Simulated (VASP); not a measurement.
# HfPb2 (P-3m1) in VASP: reference runs, part 3 of 3

VASP 6.6.1. Earlier steps stand in the parts before.

### Step 7. Equation of state, PBE, 27.31 Å³/atom (volume scaled by 1.02)

INCAR reads:

```
SYSTEM = HfPb2
ALGO = Normal ; EDIFF = 1E-7
ENCUT = 520 ; GGA = PE
ISIF = 2 ; ISMEAR = -1
LASPH = .True. ; LCHARG = .False.
LREAL = .False. ; LWAVE = .False.
NBANDS = 26 ; NELM = 100
PREC = Accurate ; SIGMA = 0.05
```

KPOINTS reads:

```
k-points
0
Gamma
  9 9 4
  0 0 0
```

POSCAR reads:

```
HfPb2
1.0
    3.4312244989      0.0000000000      0.0000000000
   -1.7156172826      2.9715301062      0.0000000000
    0.0000000000      0.0000000000      8.0346208783
Hf Pb
1 2
Direct
    0.0000000000      0.0000000000      0.0000000000
    0.3333300000      0.6666700000      0.3164000000
    0.6666700000      0.3333300000      0.6836000000
```

Potentials or basis: VASP PAW PBE potentials, release 64 (Hf_pv, Pb_d).

Started as:

```
$ cat potpaw_PBE.64/Hf_pv/POTCAR potpaw_PBE.64/Pb_d/POTCAR > POTCAR
$ mpirun -np 1 vasp_std > vasp.out
```

OUTCAR:

```text
SYSTEM = HfPb2
   EDIFF = 1E-7
   ENCUT = 520
   GGA = PE
   ISIF = 2
   ISMEAR = -1
   LASPH = .True.
   LREAL = .False.
   NELM = 100
   PREC = Accurate

 Found     95 irreducible k-points:

 Following reciprocal coordinates:
            Coordinates               Weight
  0.000000  0.000000  0.000000      1.000000
  0.111111 -0.000000  0.000000      4.000000
 -0.111111  0.111111  0.000000      2.000000
  0.222222  0.000000  0.000000      4.000000
 -0.222222  0.222222  0.000000      2.000000
  0.333333  0.000000  0.000000      4.000000
   k-points           NKPTS =     95   k-points in BZ     NKDIM =     95   number of bands    NBANDS=     26
   number of dos      NEDOS =    301   number of ions     NIONS =      3
   total plane-waves  NPLWV =  47040
   dimension x,y,z NGX =    28 NGY =   28 NGZ =   60
   dimension x,y,z NGXF=    56 NGYF=   56 NGZF=  120
   ions per type =               1   2
   NGX,Y,Z   is equivalent  to a cutoff of  13.57, 13.57, 12.41 a.u.
   NGXF,Y,Z  is equivalent  to a cutoff of  27.13, 27.13, 24.83 a.u.
 SYSTEM =  HfPb2
   PREC   = accura    normal or accurate (medium, high low for compatibility)
   ISTART =      0    job   : 0-new  1-cont  2-samecut
   ICHARG =      2    charge: 1-file 2-atom 10-const
   ISPIN  =      1    spin polarized calculation?
   LNONCOLLINEAR =      F non collinear calculations
   LSORBIT =      F    spin-orbit coupling
   LASPH  =      T    aspherical Exc in radial PAW
   ENCUT  =  520.0 eV  38.22 Ry    6.18 a.u.   6.38  6.38 14.94*2*pi/ulx,y,z
   NELM   =    100;   NELMIN=  2; NELMDL= -5     # of ELM steps
   EDIFF  = 0.1E-06   stopping-criterion for ELM
   LREAL  =      F    real-space projection
   EDIFFG = 0.1E-05   stopping-criterion for IOM
   NSW    =      0    number of steps for IOM
   IBRION =     -1    ionic relax: 0-MD 1-quasi-New 2-CG
   NFREE  =      0    steps in history (QN), initial steepest desc. (CG)
   ISIF   =      2    stress and relaxation
   ISYM   =      2    0-nonsym 1-usesym 2-fastsym
   POTIM  = 0.5000    time-step for ionic-motion
   TEBEG  =    0.0;   TEEND  =   0.0 temperature during run
   PSTRESS=    0.0 pullay stress
   NELECT =      38.0000    total number of electrons
   NUPDOWN=      -1.0000    fix difference up-down
   EMIN   =  10.00;   EMAX   =-10.00  energy-range for DOS
   EFERMI =   0.00;   METHOD = LEGACY
   ISMEAR =    -1;   SIGMA  =   0.05  broadening in eV -4-tet -1-fermi 0-gaus
   EFERMI_NEDOS =   21; number of points for ismear=-14 and -15
   IALGO  =     38    algorithm
   IMIX   =      4    mixing-type and parameters
     AMIX     =   0.40;   BMIX     =  1.00
     AMIX_MAG =   1.60;   BMIX_MAG =  1.00
  volume/ion in A,a.u.               =      27.31       184.28
  Fermi-wavevector in a.u.,A,eV,Ry     =   1.267276  2.394804 21.850793  1.605988
  Thomas-Fermi vector in A             =   2.400432
   LORBIT       =      0    0 simple, 1 ext, 2 COOP (PROOUT), +10 PAW based schemes
   GGA     = PE    functional components
   LHFCALC =     F    Hartree Fock is set to
   AEXX    =    0.0000 exact exchange contribution
   IVDW    =     0    specifies the selected vdW correction
   LEPSILON=     F    determine dielectric tensor
   LRPA    =     F    only Hartree local field effects (RPA)
 non-spin polarized calculation
  energy-cutoff  :      520.00
  volume of cell :       81.92
 maximum number of plane-waves:      2237
 NGX is ok and might be reduce to    28
   NGX = 13   NGY = 13   NGZ = 29

 number of electron      38.0000012 magnetization

 Free energy of the ion-electron system (eV)
  ---------------------------------------------------
  ext. energy  EPLUGINS =         0.00000000
  ---------------------------------------------------
  free energy    TOTEN  =       -16.64583164 eV

  energy without entropy =      -16.62613933  energy(sigma->0) =      -16.63598548

 E-fermi :   6.6962     XC(G=0): -10.5868

 val. band max:        6.6929387095   @ k =  -0.1111   0.4444   0.0000
 cond. band min:       6.7259799748   @ k =  -0.4444   0.3333   0.2500
 fundamental gap:      0.0330412653
 Fermi energy:         6.6962042634

 k-point     1 :       0.0000    0.0000    0.0000
  band No.  band energies     occupation
      1     -24.6623      2.00000
      2     -24.3225      2.00000
      3     -24.3225      2.00000
      4     -10.1483      2.00000
      5     -10.1483      2.00000
      6     -10.1472      2.00000
[... 18 lines left out ...]
     25      14.0246      0.00000
     26      14.0484      0.00000

 k-point     2 :       0.1111   -0.0000    0.0000
  band No.  band energies     occupation
      1     -24.6578      2.00000
      2     -24.3540      2.00000
      3     -24.3300      2.00000
      4     -10.1687      2.00000
      5     -10.1538      2.00000
      6     -10.1163      2.00000
[... 18 lines left out ...]
     25      12.8986      0.00000
     26      13.2152      0.00000

 k-point     3 :      -0.1111    0.1111    0.0000
  band No.  band energies     occupation
      1     -24.6578      2.00000
      2     -24.3540      2.00000
      3     -24.3300      2.00000
      4     -10.1687      2.00000
      5     -10.1538      2.00000
      6     -10.1163      2.00000
[... 18 lines left out ...]
     25      12.8986      0.00000
     26      13.2152      0.00000

 k-point     4 :       0.2222    0.0000    0.0000
  band No.  band energies     occupation
      1     -24.6465      2.00000
      2     -24.4329      2.00000
      3     -24.3491      2.00000
      4     -10.2120      2.00000
      5     -10.1789      2.00000
      6     -10.0679      2.00000
[... 18 lines left out ...]
     25      11.6553      0.00000
     26      12.0258      0.00000

 k-point     5 :      -0.2222    0.2222    0.0000
  band No.  band energies     occupation
      1     -24.6465      2.00000
      2     -24.4329      2.00000
      3     -24.3491      2.00000
      4     -10.2120      2.00000
      5     -10.1789      2.00000
      6     -10.0679      2.00000
[... 18 lines left out ...]
     25      11.6553      0.00000
     26      12.0258      0.00000

 k-point     6 :       0.3333    0.0000    0.0000
  band No.  band energies     occupation
      1     -24.6336      2.00000
      2     -24.5212      2.00000
      3     -24.3706      2.00000
      4     -10.2588      2.00000
      5     -10.2112      2.00000
      6     -10.1071      2.00000
[... 18 lines left out ...]
     25      11.1261      0.00000
     26      12.2452      0.00000

 [... further k-points ...]

------------------------ aborting loop because EDIFF is reached ----------------------------------------

  FORCE on cell =-STRESS in cart. coord.  units (eV):
  Direction    XX          YY          ZZ          XY          YZ          ZX
  --------------------------------------------------------------------------------------
  -------------------------------------------------------------------------------------
  Total       -0.7524955     -0.7524751     -0.7937925      0.0000201     -0.0000126      0.0000218
  in kB      -14.7170187    -14.7166196    -15.5246902      0.0003921     -0.0002457      0.0004267
  external PRESSURE =     -14.9861095 kB  Pullay stress =       0.0000000 kB

 VOLUME and BASIS-vectors are now :
 -----------------------------------------------------------------------------
  energy-cutoff  :      520.00
  volume of cell :       81.92
      direct lattice vectors                 reciprocal lattice vectors
     3.431224499  0.000000000  0.000000000     0.291441146  0.168263975  0.000000000
    -1.715617283  2.971530106  0.000000000     0.000000000  0.336526962  0.000000000
     0.000000000  0.000000000  8.034620878     0.000000000  0.000000000  0.124461380

 POSITION                                       TOTAL-FORCE (eV/Angst)
 -----------------------------------------------------------------------------------
      0.00000      0.00000      0.00000        -0.000000      0.000000      0.000000
     -0.00002      1.98103      2.54215         0.000016     -0.000010     -0.075474
      1.71563      0.99050      5.49247        -0.000016      0.000010      0.075474
 -----------------------------------------------------------------------------------
    total drift:                                0.000000     -0.000000      0.000000

  FREE ENERGIE OF THE ION-ELECTRON SYSTEM (eV)
  ---------------------------------------------------
  free  energy   TOTEN  =       -16.6458316388 eV

  energy  without entropy=      -16.6261393300  energy(sigma->0) =      -16.63598548
```

OSZICAR:

```text
N       E                     dE             d eps       ncg     rms          rms(c)
DAV:   1     0.376993050929E+03    0.37699E+03   -0.19159E+04  4940   0.167E+03
DAV:   2     0.123034190203E+02   -0.36469E+03   -0.35681E+03  4974   0.440E+02
DAV:   3    -0.161900069796E+02   -0.28493E+02   -0.28125E+02  6400   0.141E+02
DAV:   4    -0.171712026295E+02   -0.98120E+00   -0.97857E+00  6150   0.281E+01
DAV:   5    -0.172136333509E+02   -0.42431E-01   -0.42424E-01  7398   0.567E+00    0.345E+01
DAV:   6    -0.167711804049E+02    0.44245E+00   -0.85157E-01  5550   0.483E+00    0.212E+01
DAV:   7    -0.166843291535E+02    0.86851E-01   -0.11616E+00  5356   0.642E+00    0.167E+00
DAV:   8    -0.166505413082E+02    0.33788E-01   -0.26849E-01  6790   0.255E+00    0.117E+00
DAV:   9    -0.166459693647E+02    0.45719E-02   -0.32188E-02  5442   0.115E+00    0.265E-01
DAV:  10    -0.166458568553E+02    0.11251E-03   -0.20730E-03  6558   0.300E-01    0.583E-02
DAV:  11    -0.166458324047E+02    0.24451E-04   -0.19349E-04  6554   0.903E-02    0.416E-02
DAV:  12    -0.166458340173E+02   -0.16126E-05   -0.20547E-05  6318   0.263E-02    0.378E-02
DAV:  13    -0.166458316832E+02    0.23341E-05   -0.45972E-06  5522   0.132E-02    0.613E-03
DAV:  14    -0.166458316388E+02    0.44393E-07   -0.28734E-07  5842   0.383E-03
   1 F= -.16645832E+02 E0= -.16635985E+02  d E =-.196923E-01
```

stdout:

```text
POSCAR found type information on POSCAR HfPb
 POSCAR found :  2 types and       3 ions
 scaLAPACK will be used
 LDA part: xc-table for (Slater+PW92), standard interpolation
 POSCAR, INCAR and KPOINTS ok, starting setup
 FFT: planning ... GRIDC
 FFT: planning ... GRID_SOFT
 FFT: planning ... GRID
 WAVECAR not read
 entering main loop
```

Wall time 2.2 min (1 thread of Intel Xeon Platinum 8488C (Sapphire Rapids), shared host); peak memory 0.33 GiB.

What came out:

```yaml
Free_energy: -16.6458 eV
Pressure: -1.5 GPa
Largest_force: 0.075 eV/Å
Band_gap_on_the_k_mesh: none (metal or under the smearing width)
```

### Step 8. Equation of state, PBE, 27.84 Å³/atom (volume scaled by 1.04)

INCAR reads:

```
SYSTEM = HfPb2
PREC = Accurate ; ENCUT = 520
EDIFF = 1E-7 ; ISMEAR = -1
SIGMA = 0.05 ; LREAL = .FALSE.
LASPH = .TRUE. ; NELM = 80
ALGO = Normal ; ISIF = 2
LWAVE = .FALSE. ; LCHARG = .FALSE.
GGA = PE ; NBANDS = 26
```

KPOINTS reads:

```
regular mesh
0
G
  9 9 4
  0 0 0
```

POSCAR reads:

```
HfPb2
1.0
    3.4535058018      0.0000000000      0.0000000000
   -1.7267579667      2.9908262969      0.0000000000
    0.0000000000      0.0000000000      8.0867952030
Hf Pb
1 2
Direct
    0.0000000000      0.0000000000      0.0000000000
    0.3333300000      0.6666700000      0.3164000000
    0.6666700000      0.3333300000      0.6836000000
```

Started as:

```
$ cat potpaw_PBE.64/Hf_pv/POTCAR potpaw_PBE.64/Pb_d/POTCAR > POTCAR
$ mpirun -np 1 vasp_std > vasp.out
```

It took 2.3 min on 1 thread of Intel Xeon Platinum 8488C (Sapphire Rapids), shared host; peak memory 0.33 GiB.

It converged, with:

```yaml
Free_energy: -16.6259 eV
Pressure: -2.6 GPa
Largest_force: 0.122 eV/Å
Band_gap_on_the_k_mesh: none (metal or under the smearing width)
```

### Step 9. Equation of state, PBE, 28.38 Å³/atom (volume scaled by 1.06)

INCAR reads:

```
SYSTEM = HfPb2
ALGO = Normal ; EDIFF = 1E-7
ENCUT = 520 ; GGA = PE
ISIF = 2 ; ISMEAR = -1
LASPH = .True. ; LCHARG = .False.
LREAL = .False. ; LWAVE = .False.
NBANDS = 26 ; NELM = 60
PREC = Accurate ; SIGMA = 0.05
```

KPOINTS reads:

```
k-points
0
Gamma
  9 9 4
  0 0 0
```

POSCAR reads:

```
HfPb2
1.0
    3.4755032471      0.0000000000      0.0000000000
   -1.7377567216      3.0098766595      0.0000000000
    0.0000000000      0.0000000000      8.1383048415
Hf Pb
1 2
Direct
    0.0000000000      0.0000000000      0.0000000000
    0.3333300000      0.6666700000      0.3164000000
    0.6666700000      0.3333300000      0.6836000000
```

Potentials or basis: VASP PAW PBE potentials, release 64 (Hf_pv, Pb_d).

Started as:

```
$ cat potpaw_PBE.64/Hf_pv/POTCAR potpaw_PBE.64/Pb_d/POTCAR > POTCAR
$ mpirun -np 1 vasp_std > vasp.out
```

Wall time 3.1 min (1 thread of Intel Xeon Platinum 8488C (Sapphire Rapids), shared host); peak memory 0.35 GiB.

The run converged. Its results:

```
Free energy            : -16.5956 eV
Pressure               : -3.6 GPa
Largest force          : 0.166 eV/Å
Band gap on the k mesh : none (metal or under the smearing width)
```

### Step 10. Equation of state, PBE

No new run: the results of the series are fitted here.

Results:

```yaml
Equilibrium_volume: 26.68 Å³/atom
Bulk_modulus_at_fixed_shape_and_positions: 66 GPa
Pressure_derivative_of_the_bulk_modulus: 4.6
```

Energy against volume, from the lowest point:
| volume (Å³/atom) | energy (meV/atom) |
| --- | --- |
| 25.165 | 19.68 |
| 25.701 | 7.90 |
| 26.236 | 1.53 |
| 26.772 | 0.00 |
| 27.307 | 2.79 |
| 27.842 | 9.43 |
| 28.378 | 19.51 |

Caveat: the cell was scaled at fixed shape and fractional positions, which overstates the stiffness of a crystal with free parameters, most of all of layers and chains.

### Step 11. Summary

```tsv
task	cell	gap on the mesh (eV)	pressure (GPa)	largest force (eV/Å)
single point	as given	none	-0.3	0.03
single point	atoms moved at random, drawn with an rms of 0.05 Å	none	-0.3	0.07
equation of state	as given	-	-	-
```

Alike in all rows: level PBE; potentials or basis VASP PAW PBE potentials, release 64 (Hf_pv, Pb_d); no spin polarisation; k mesh 9 × 9 × 4; cutoff (eV) 520; smearing fermi-dirac 0.05 eV.

Caveats: the cell was scaled at fixed shape and fractional positions, which overstates the stiffness of a crystal with free parameters, most of all of layers and chains (some runs).

Absolute energies hang on the potentials; compare differences alone.
